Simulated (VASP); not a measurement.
Given:

```
CELL_PARAMETERS angstrom
      3.77079     0.00000     0.00000
     -1.88539     3.26560     0.00000
      0.00000     0.00000    16.48821
ATOMIC_POSITIONS crystal
  Ga 0.00000 0.00000 0.07395
  Ga 0.00000 0.00000 0.92605
  Ga 0.66667 0.33333 0.42605
  Ga 0.66667 0.33333 0.57395
  Se 0.66667 0.33333 0.85598
  Se 0.66667 0.33333 0.14402
  Se 0.33333 0.66667 0.64401
  Se 0.33333 0.66667 0.35599
```

Calculation: r2SCAN meta-GGA, VASP's PBE PAW potentials (set 64) (plane waves; VASP). Settings: 400 eV cut-off, 8×8×2 Γ-centred mesh, tetrahedra with Blöchl corrections, potentials Ga_d Se.

### Question
Give the energies of bands 29 to 42 at the high-symmetry points, in eV from the valence-band maximum.

### Answer

| band | Γ | M | K | A | L | H |
|---|---|---|---|---|---|---|
| 29 | -1.40 | -3.93 | -4.71 | -1.38 | -3.86 | -4.71 |
| 30 | -1.40 | -3.76 | -4.71 | -1.38 | -3.83 | -4.71 |
| 31 | -1.34 | -2.79 | -4.31 | -1.37 | -2.76 | -4.31 |
| 32 | -1.34 | -2.69 | -4.30 | -1.37 | -2.75 | -4.31 |
| 33 | -1.31 | -2.64 | -2.96 | -1.23 | -2.60 | -2.90 |
| 34 | -1.26 | -2.54 | -2.90 | -1.23 | -2.47 | -2.88 |
| 35 | -1.26 | -2.42 | -2.29 | -1.22 | -2.46 | -2.47 |
| 36 | -1.20 | -2.32 | -2.23 | -1.22 | -2.46 | -2.28 |
| 37 | -1.20 | -2.11 | -2.19 | -0.68 | -2.01 | -2.19 |
| 38 | 0.00 | -1.91 | -2.17 | -0.68 | -1.88 | -1.99 |
| 39 | 1.51 | 1.82 | 2.17 | 1.95 | 1.72 | 2.10 |
| 40 | 2.25 | 1.84 | 2.19 | 1.96 | 1.77 | 2.22 |
| 41 | 2.75 | 2.09 | 3.05 | 2.76 | 2.12 | 3.08 |
| 42 | 2.79 | 2.12 | 3.17 | 2.77 | 2.27 | 3.20 |

The gap is direct, 1.51 eV, from the valence maximum at Γ to the conduction minimum at Γ.

The structure comes from a computed database's GaSe entry (P-6m2); how it stands against other phases isn't given here. It was relaxed first.
